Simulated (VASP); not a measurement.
## Cs2Ba: electronic free energy of the static lattice less the lowest against volume, fitted and tested on a withheld row

System: Cs2Ba, 2 Cs and 1 Ba in the cell, space group P4/mmm. From the study “A VASP study of Cs2Ba (optB88-vdW): structure first, properties next”.

Method: optB88-vdW; plane waves and PAW (Cs_sv, Ba_sv); invented cell (VASP 6.6.1). Settings shared by all rows: PAW datasets (Cs_sv, Ba_sv), PAW release PBE 64, 3×3×6 k-mesh, ENCUT 400 eV, ISMEAR 0, SIGMA 0.05 eV. The k-sampling is coarse for a metal, so the Fermi level, pressures and the shape of the cell carry errors. All values are for a static lattice at zero temperature.

Each row is one run; the cell is scaled evenly and the fractional positions agree within 0.0002.

Results; the value marked ? is withheld:

| volume (Å³/atom) | electronic free energy of the static lattice less the lowest (meV/atom) |
| --- | --- |
| 104.56 | 3.890 |
| 106.79 | ? |
| 109.01 | 0.592 |
| 111.24 | 0.024 |
| 113.46 | 0.000 |
| 115.69 | 0.336 |
| 117.91 | 0.809 |

Q: Fit the rows given and predict the electronic free energy of the static lattice less the lowest at volume = 106.79 Å³/atom.

**Law.** Energy against volume follows the Birch–Murnaghan form, which is a polynomial in the Eulerian strain: third order, a cubic in t = (V/111.24)^(−2/3) − 1. In symbols, E = c0 + c1 t + c2 t² + c3 t³, with electronic free energy of the static lattice less the lowest in meV/atom.

**Fit.** Least squares on 6 rows gives c0 = 0.044546, c1 = 18.983, c2 = 1356.5 and c3 = 8514.31.

| volume (Å³/atom) | t | computed | fit | computed − fit |
| --- | --- | --- | --- | --- |
| 104.56 | 0.04215 | 3.890 | 3.8923 | -0.0023 |
| 109.01 | 0.013592 | 0.592 | 0.5745 | 0.0175 |
| 111.24 | 0 | 0.024 | 0.0445 | -0.0205 |
| 113.46 | -0.013087 | 0.000 | 0.0094 | -0.0094 |
| 115.69 | -0.025811 | 0.336 | 0.3119 | 0.0241 |
| 117.91 | -0.038077 | 0.809 | 0.8184 | -0.0094 |

The slope vanishes at t = -0.007531, so the minimum lies at V = 111.24 × (1 + t)^(−3/2) = 112.5 Å³/atom. There B = V d²E/dV² = (4/9)(1 + t)² (d²E/dt²) / V = 1.45 GPa.

Shape and fractional positions are held, so this modulus can lie above that of a cell free to relax.

**Prediction.** At volume = 106.79 Å³/atom, t = 0.027591, so the law predicts 1.7798 meV/atom. The computed value is 1.846 meV/atom, 0.0662 above the prediction. The row lies between fitted rows, so this is an interpolation. The miss is 4.2 times the rms residual of the fit, 0.0158.

So the prediction fails: the law follows the fitted rows but not this one.

Measured cost of this study's runs, whether or not they are used above (VASP, SCF, optB88-vdW, Cs2Ba, 3 atoms, k-mesh 3×3×6, cutoff 400 eV): 7 runs, 2.5 to 3 min each, on 1 MPI rank of AMD EPYC 7R43 (Zen 3), shared host.

[Hosts, paths, dates, database ids (printed as entryN), source tags and the programs' standing remarks are cut or masked in the printed files.]

[A measured line is paired with the nearest computed mode of its activity, which favours agreement.]

[In band tables of VASP the shares of atoms and orbitals are scaled to a sum of 1 inside the atoms' spheres.]
